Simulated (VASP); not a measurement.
These are PBEsol GGA, VASP's PBE PAW potentials (set 64) (plane waves; VASP) values and carry that method's errors.

VASP input:

### KPOINTS
```
Automatic
0
Gamma
  7 7 5
```

File POSCAR:
```
SnO
1.0
  3.7311575235   0.0000000000   0.0000000000
  0.0000000000   3.7311575235   0.0000000000
  0.0000000000   0.0000000000   4.6398571774
Sn O
2 2
direct
  0.5000000000   0.0000000000   0.7563732526
  0.0000000000   0.5000000000   0.2436267474
  0.5000000000   0.5000000000   0.0000000000
  0.0000000000   0.0000000000   0.0000000000
```

INCAR:
```
SYSTEM = SnO
PREC = Accurate
ENCUT = 620
EDIFF = 1E-6
NELM = 100
ALGO = Normal
LREAL = .FALSE.
LASPH = .TRUE.
ISMEAR = 0
SIGMA = 0.05
GGA = PS
LMAXMIX = 4
LWAVE = .FALSE.
LCHARG = .FALSE.
IBRION = 2
ISIF = 4
NSW = 40
EDIFFG = -0.005
```

POTCAR, in this order: Sn_d O (PBE.64 set). Program: vasp_std.

The run wrote:

### OUTCAR
```
 ion  position               nearest neighbor table
   1  0.500  0.000  0.756-   3 2.18   4 2.18   3 2.18   4 2.18   2 3.47   2 3.47   2 3.47   2 3.47
                             2 3.55   2 3.55   2 3.55   2 3.55
   2  0.000  0.500  0.244-   3 2.18   4 2.18   4 2.18   3 2.18   1 3.47   1 3.47   1 3.47   1 3.47
                             1 3.55   1 3.55   1 3.55   1 3.55
   3  0.500  0.500  0.000-   1 2.18   2 2.18   1 2.18   2 2.18
   4  0.000  0.000  0.000-   1 2.18   2 2.18   2 2.18   1 2.18
  LATTYP: Found a simple tetragonal cell.
 ALAT       =     3.7311575235
 C/A-ratio  =     1.2435436317
 Subroutine PRICEL returns:
 Original cell was already a primitive cell.
 Subroutine GETGRP returns: Found 16 space group operations
The static configuration has the point symmetry D_2d.
 The point group associated with its full space group is D_4h.
The dynamic configuration has the point symmetry D_2d.
 Subroutine INISYM returns: Found 16 space group operations
 Subroutine IBZKPT returns following result:
 Found     30 irreducible k-points:

 Following reciprocal coordinates:
            Coordinates               Weight
  0.000000  0.000000  0.000000      1.000000
  0.142857  0.000000  0.000000      4.000000
  0.285714  0.000000  0.000000      4.000000
  0.428571  0.000000  0.000000      4.000000
  0.142857  0.142857  0.000000      4.000000
  0.285714  0.142857  0.000000      8.000000
  0.428571  0.142857  0.000000      8.000000
  0.285714  0.285714  0.000000      4.000000
  0.428571  0.285714  0.000000      8.000000
  0.428571  0.428571  0.000000      4.000000
  0.000000  0.000000  0.200000      2.000000
  0.142857  0.000000  0.200000      8.000000
  0.285714  0.000000  0.200000      8.000000
  0.428571  0.000000  0.200000      8.000000
  0.142857  0.142857  0.200000      8.000000
  0.285714  0.142857  0.200000     16.000000
  0.428571  0.142857  0.200000     16.000000
  0.285714  0.285714  0.200000      8.000000
  0.428571  0.285714  0.200000     16.000000
  0.428571  0.428571  0.200000      8.000000
  0.000000  0.000000  0.400000      2.000000
  0.142857  0.000000  0.400000      8.000000
  0.285714  0.000000  0.400000      8.000000
  0.428571  0.000000  0.400000      8.000000
  0.142857  0.142857  0.400000      8.000000
  0.285714  0.142857  0.400000     16.000000
  0.428571  0.142857  0.400000     16.000000
  0.285714  0.285714  0.400000      8.000000
  0.428571  0.285714  0.400000     16.000000
  0.428571  0.428571  0.400000      8.000000
   k-points           NKPTS =     30   k-points in BZ     NKDIM =     30   number of bands    NBANDS=     24
   number of dos      NEDOS =    301   number of ions     NIONS =      4
   total plane-waves  NPLWV =  36000
   dimension x,y,z NGX =    30 NGY =   30 NGZ =   40
   dimension x,y,z NGXF=    60 NGYF=   60 NGZF=   80
   ions per type =               2   2
   PREC   = accura    normal or accurate (medium, high low for compatibility)
   ISTART =      0    job   : 0-new  1-cont  2-samecut
   ICHARG =      2    charge: 1-file 2-atom 10-const
   ISPIN  =      1    spin polarized calculation?
   LNONCOLLINEAR =      F non collinear calculations
   LSORBIT =      F    spin-orbit coupling
   INIWAV =      1    electr: 0-lowe 1-rand  2-diag
   ENCUT  =  620.0 eV  45.57 Ry    6.75 a.u.   7.58  7.58  9.42*2*pi/ulx,y,z
   NELM   =    100;   NELMIN=  2; NELMDL= -5     # of ELM steps
   EDIFF  = 0.1E-05   stopping-criterion for ELM
   LREAL  =      F    real-space projection
   NLSPLINE    = F    spline interpolate recip. space projectors
   LMAXMIX     =    4 max onsite mixed and CHGCAR
   VOSKOWN=      0    Vosko Wilk Nusair interpolation
   EDIFFG = -.5E-02   stopping-criterion for IOM
   NSW    =     40    number of steps for IOM
   NBLOCK =      1;   KBLOCK =     40    inner block; outer block
...
```

### OSZICAR
```
       N       E                     dE             d eps       ncg     rms          rms(c)
DAV:   1     0.428612008970E+03    0.42861E+03   -0.23058E+04  1448   0.292E+03
DAV:   2     0.320761275737E+02   -0.39654E+03   -0.38919E+03  1544   0.631E+02
DAV:   3    -0.248622443077E+02   -0.56938E+02   -0.56230E+02  1720   0.202E+02
DAV:   4    -0.272111357834E+02   -0.23489E+01   -0.23446E+01  1608   0.437E+01
DAV:   5    -0.272736334014E+02   -0.62498E-01   -0.62479E-01  1880   0.751E+00    0.109E+01
DAV:   6    -0.241611051533E+02    0.31125E+01   -0.19434E+01  2448   0.489E+01    0.448E+00
DAV:   7    -0.241646837324E+02   -0.35786E-02   -0.17473E+00  1664   0.898E+00    0.250E+00
DAV:   8    -0.241554468479E+02    0.92369E-02   -0.50505E-01  2192   0.552E+00    0.101E+00
DAV:   9    -0.241325854929E+02    0.22861E-01   -0.17090E-01  2256   0.456E+00    0.230E-01
DAV:  10    -0.241339971081E+02   -0.14116E-02   -0.18660E-02  2096   0.139E+00    0.175E-01
DAV:  11    -0.241332987579E+02    0.69835E-03   -0.49072E-03  2280   0.771E-01    0.238E-02
DAV:  12    -0.241333831939E+02   -0.84436E-04   -0.74435E-04  1512   0.170E-01    0.488E-02
DAV:  13    -0.241333471943E+02    0.36000E-04   -0.14387E-04  2240   0.139E-01    0.734E-03
DAV:  14    -0.241333479794E+02   -0.78505E-06   -0.14725E-05  1528   0.242E-02    0.399E-03
DAV:  15    -0.241333477991E+02    0.18026E-06   -0.41522E-06  1472   0.161E-02
   1 F= -.24133348E+02 E0= -.24132904E+02  d E =-.241333E+02
       N       E                     dE             d eps       ncg     rms          rms(c)
DAV:   1    -0.241237058678E+02    0.96421E-02   -0.22781E+01  1760   0.320E+01    0.974E-01
DAV:   2    -0.241830819174E+02   -0.59376E-01   -0.67268E-01  2120   0.701E+00    0.389E-01
DAV:   3    -0.241824354497E+02    0.64647E-03   -0.81644E-03  1920   0.928E-01    0.258E-01
DAV:   4    -0.241818606213E+02    0.57483E-03   -0.12105E-03  2256   0.437E-01    0.720E-02
DAV:   5    -0.241818651812E+02   -0.45599E-05   -0.29889E-04  1952   0.153E-01    0.185E-02
DAV:   6    -0.241818679217E+02   -0.27405E-05   -0.19421E-05  1720   0.443E-02    0.670E-03
DAV:   7    -0.241818686737E+02   -0.75196E-06   -0.97270E-07  1104   0.113E-02
   2 F= -.24181869E+02 E0= -.24181641E+02  d E =-.485209E-01
       N       E                     dE             d eps       ncg     rms          rms(c)
DAV:   1    -0.241818681672E+02   -0.24546E-06   -0.10661E-02  1760   0.644E-01    0.199E-02
DAV:   2    -0.241818937663E+02   -0.25599E-04   -0.28164E-04  2112   0.152E-01    0.754E-03
DAV:   3    -0.241818927721E+02    0.99416E-06   -0.32916E-06  1704   0.218E-02
   3 F= -.24181893E+02 E0= -.24181666E+02  d E =-.485450E-01
       N       E                     dE             d eps       ncg     rms          rms(c)
DAV:   1    -0.242004508072E+02   -0.18557E-01   -0.78246E-01  1616   0.753E+00    0.768E-01
DAV:   2    -0.241920476659E+02    0.84031E-02   -0.29968E-02  1880   0.263E+00    0.471E-01
DAV:   3    -0.241866060414E+02    0.54416E-02   -0.57656E-03  2120   0.142E+00    0.779E-02
DAV:   4    -0.241866511960E+02   -0.45155E-04   -0.16316E-03  1752   0.341E-01    0.332E-02
DAV:   5    -0.241866506798E+02    0.51623E-06   -0.11174E-04  1840   0.959E-02    0.772E-03
DAV:   6    -0.241866481752E+02    0.25046E-05   -0.10004E-05  1816   0.374E-02    0.325E-03
DAV:   7    -0.241866481411E+02    0.34061E-07   -0.10594E-06   944   0.153E-02
   4 F= -.24186648E+02 E0= -.24186390E+02  d E =-.475537E-02
       N       E                     dE             d eps       ncg     rms          rms(c)
DAV:   1    -0.242060978216E+02   -0.19450E-01   -0.99593E-01  1616   0.849E+00    0.866E-01
DAV:   2    -0.241954609264E+02    0.10637E-01   -0.38636E-02  1848   0.292E+00    0.531E-01
DAV:   3    -0.241885540373E+02    0.69069E-02   -0.71972E-03  2112   0.157E+00    0.898E-02
DAV:   4    -0.241885940211E+02   -0.39984E-04   -0.19904E-03  1848   0.383E-01    0.381E-02
DAV:   5    -0.241885933124E+02    0.70867E-06   -0.14588E-04  1824   0.109E-01    0.891E-03
DAV:   6    -0.241885899921E+02    0.33204E-05   -0.13332E-05  1872   0.429E-02    0.359E-03
DAV:   7    -0.241885899574E+02    0.34666E-07   -0.13148E-06  1016   0.165E-02
   5 F= -.24188590E+02 E0= -.24188277E+02  d E =-.669719E-02
       N       E                     dE             d eps       ncg     rms          rms(c)
DAV:   1    -0.241886554943E+02   -0.65502E-04   -0.33509E-03  1616   0.491E-01    0.501E-02
DAV:   2    -0.241886196204E+02    0.35874E-04   -0.12985E-04  2064   0.183E-01    0.307E-02
DAV:   3    -0.241885959618E+02    0.23659E-04   -0.22995E-05  1992   0.869E-02    0.517E-03
DAV:   4    -0.241885960658E+02   -0.10396E-06   -0.64733E-06  1624   0.205E-02
   6 F= -.24188596E+02 E0= -.24188279E+02  d E =-.670329E-02
       N       E                     dE             d eps       ncg     rms          rms(c)
DAV:   1    -0.241885768060E+02    0.19156E-04   -0.17578E-02  1768   0.838E-01    0.293E-02
DAV:   2    -0.241886201335E+02   -0.43327E-04   -0.49340E-04  2080   0.212E-01    0.121E-02
DAV:   3    -0.241886177852E+02    0.23483E-05   -0.66004E-06  1776   0.303E-02    0.727E-03
DAV:   4    -0.241886166873E+02    0.10979E-05   -0.11963E-06   984   0.234E-02    0.158E-03
DAV:   5    -0.241886167811E+02   -0.93833E-07   -0.89200E-07   752   0.104E-02
   7 F= -.24188617E+02 E0= -.24188304E+02  d E =-.207153E-04
       N       E                     dE             d eps       ncg     rms          rms(c)
DAV:   1    -0.241886159700E+02    0.71734E-06   -0.80629E-04  1776   0.180E-01    0.677E-03
DAV:   2    -0.241886180575E+02   -0.20875E-05   -0.23300E-05  2032   0.466E-02    0.249E-03
DAV:   3    -0.241886180370E+02    0.20464E-07   -0.22158E-07   768   0.684E-03
   8 F= -.24188618E+02 E0= -.24188305E+02  d E =-.219712E-04
```

File OUTCAR:
```
------------------------ aborting loop because EDIFF is reached ----------------------------------------
  FORCE on cell =-STRESS in cart. coord.  units (eV):
  Direction    XX          YY          ZZ          XY          YZ          ZX
  --------------------------------------------------------------------------------------
  Total        0.9755957      0.9755957      0.9829060      0.0000000      0.0000000      0.0000000
  in kB       24.1985127     24.1985127     24.3798363      0.0000000      0.0000000      0.0000000
  external PRESSURE =      24.2589539 kB  Pullay stress =       0.0000000 kB
  volume of cell :       64.59
      direct lattice vectors                 reciprocal lattice vectors
     3.768384166  0.000000000  0.000000000     0.265365726  0.000000000  0.000000000
     0.000000000  3.768384166 -0.000000000     0.000000000  0.265365726 -0.000000000
     0.000000000  0.000000000  4.548638690     0.000000000  0.000000000  0.219845995
 POSITION                                       TOTAL-FORCE (eV/Angst)
 -----------------------------------------------------------------------------------
      1.88419      3.76838      3.38837         0.000000     -0.000000     -0.002027
      0.00000      1.88419      1.16027        -0.000000      0.000000      0.002027
      1.88419      1.88419     -0.00000         0.000000      0.000000      0.000000
      0.00000      0.00000     -0.00000         0.000000     -0.000000      0.000000
 -----------------------------------------------------------------------------------
    total drift:                                0.000000      0.000000      0.000000
  FREE ENERGIE OF THE ION-ELECTRON SYSTEM (eV)
  ---------------------------------------------------
  free  energy   TOTEN  =       -24.1886180370 eV

  energy  without entropy=      -24.1879912520  energy(sigma->0) =      -24.18830464

 reached required accuracy - stopping structural energy minimisation
```
(Selected blocks of OUTCAR.)

### CONTCAR
```
SnO
   1.00000000000000
     3.7683841663123752    0.0000000000000000    0.0000000000000000
     0.0000000000000000    3.7683841663123752   -0.0000000000000000
     0.0000000000000000    0.0000000000000000    4.5486386897245268
  Sn              O
     2     2
Direct
     0.5000000000000000    1.0000000000000000    0.7449185197704761
     0.0000000000000000    0.5000000000000000    0.2550814802295239
     0.5000000000000000    0.5000000000000000    0.0000000000000000
     0.0000000000000000    0.0000000000000000    0.0000000000000000
```

OUTCAR:
```
 val. band max:        7.9376903818   @ k =   0.1429   0.1429   0.0000

 cond. band min:       8.0023885819   @ k =   0.1429   0.0000   0.0000


 Fermi energy:         7.9860462760

 k-point     1 :       0.0000    0.0000    0.0000
  band No.  band energies     occupation
      1     -14.0476      2.00000
      2     -13.5870      2.00000
      3     -13.5870      2.00000
      4     -13.5588      2.00000
      5     -13.5302      2.00000
      6     -13.5252      2.00000
      7     -13.4481      2.00000
      8     -13.4428      2.00000
      9     -13.4227      2.00000
     10     -13.4227      2.00000
     11     -12.4347      2.00000
     12      -9.5476      2.00000
     13       0.2961      2.00000
     14       0.7212      2.00000
     15       1.4739      2.00000
     16       1.4739      2.00000
     17       4.3896      2.00000
     18       4.7511      2.00000
     19       4.7511      2.00000
     20       8.0426      0.10999
     21      10.4467      0.00000
     22      12.3011      0.00000
     23      12.3011      0.00000
     24      13.1593      0.00000

 k-point     2 :       0.1429    0.0000    0.0000
  band No.  band energies     occupation
      1     -14.0350      2.00000
      2     -13.5833      2.00000
      3     -13.5786      2.00000
      4     -13.5658      2.00000
      5     -13.5249      2.00000
      6     -13.5235      2.00000
      7     -13.5201      2.00000
      8     -13.4503      2.00000
      9     -13.4302      2.00000
     10     -13.4276      2.00000
     11     -12.2332      2.00000
     12      -9.6580      2.00000
     13       0.1629      2.00000
     14       0.7944      2.00000
     15       1.6156      2.00000
     16       1.6220      2.00000
     17       4.0932      2.00000
     18       4.5408      2.00000
     19       4.5596      2.00000
     20       8.0024      0.64392
     21      11.0181      0.00000
     22      11.0973      0.00000
     23      12.4412      0.00000
     24      13.5676      0.00000
...
```

Without a dispersion term in the relaxation, distances and binding between the weakly bound layers, chains or molecules are unreliable, and so is what depends on them. Unless said otherwise, spin-orbit coupling is left out, though it shifts the bands of the heavy elements here.

The compound is SnO in the litharge structure. This cell is one point of a volume scan, at 0.94 of the reference volume. At this level the compressed cell is a metal: band 20 is partly filled, so the band maximum and minimum printed in OUTCAR don't bound a gap. Symmetry was kept, so distortions that lower it aren't found.
